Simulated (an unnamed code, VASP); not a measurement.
# Two plane-wave programs on ScRu

Contents of INCAR:

```
ALGO = Normal
EDIFF = 1E-6
ENCUT = 500
GGA = PE
GGA_COMPAT = False
ISIF = 2
ISMEAR = 0
LASPH = True
LCHARG = True
LELF = True
LREAL = False
LVHAR = True
LWAVE = False
NBANDS = 20
NELM = 120
PREC = Accurate
SIGMA = 0.1
```

File KPOINTS:

```
k-points
0
Gamma
  6 6 6
```

The input POSCAR:

```
ScRu
1.0
    0.0000000000      2.7698144000      2.7698144000
    2.7698144000      0.0000000000      2.7698144000
    2.7698144000      2.7698144000      0.0000000000
Sc Ru
1 1
Direct
    0.5000000000      0.5000000000      0.5000000000
    0.0000000000      0.0000000000      0.0000000000
```

Input for the unnamed code:

```yaml
crystal:
  lattice:
    - [0.0, 2.7698144, 2.7698144]
    - [2.7698144, 0.0, 2.7698144]
    - [2.7698144, 2.7698144, 0.0]
  atoms:
    - { symbol: Sc, position: [0.5, 0.5, 0.5] }
    - { symbol: Ru, position: [0.0, 0.0, 0.0] }
basis:
  ecutwfc: 420
kpoints:
  mp_grid: { grid: [6, 6, 6] }
hamiltonian:
  xc: pbe
scf:
  occupations: { method: gaussian, width: 0.1 }
  lower_state_search: "off"
output:
  forces: true
  stress: true
  eigenvalues: true
```

Alike in both runs: task single point; functional PBE; k mesh 6 × 6 × 6; occupations gaussian, width 0.1 eV; no spin polarisation.

|  | VASP | unnamed code |
| --- | --- | --- |
| version | VASP 6.6.1 | unnamed code |
| potentials or method | VASP PAW PBE potentials, release 64 (Sc_sv, Ru_pv), cutoff 500 eV | scalar-relativistic, plane waves, PAW |
| valence electrons in the cell | 25 | 27 |

|  | VASP | unnamed code | unnamed code less VASP |
| --- | --- | --- | --- |
| gap on the k mesh at the Fermi level (eV) | none | none | - |
| pressure (GPa) | -10.0 | -10.2 | -0.17 |

A gap of «none» marks a metal or a gap that the smearing closes. VASP's potentials hold 25 valence electrons a cell and the unnamed code's 27, so a difference there can come from the potentials and not from the codes.

Time and hardware:

|  | unnamed code | VASP |
| --- | --- | --- |
| wall time | 0.6 s | not given |
| run on | 1 thread | 1 core |
| processor | Intel Xeon 6975P-C (Granite Rapids) | AMD EPYC 7R43 (Zen 3) |
| launch command | `dft run input.yaml --threads 1 --pin off --max-ram 2048MiB --backend cpu --events-out ev --progress --plain --runs-dir out` | `mpirun -np 1 vasp_std > vasp.out` |

Each run was timed once on a shared host, so it is rough. A run may also have computed things that aren't shown. The unnamed code was a development build.
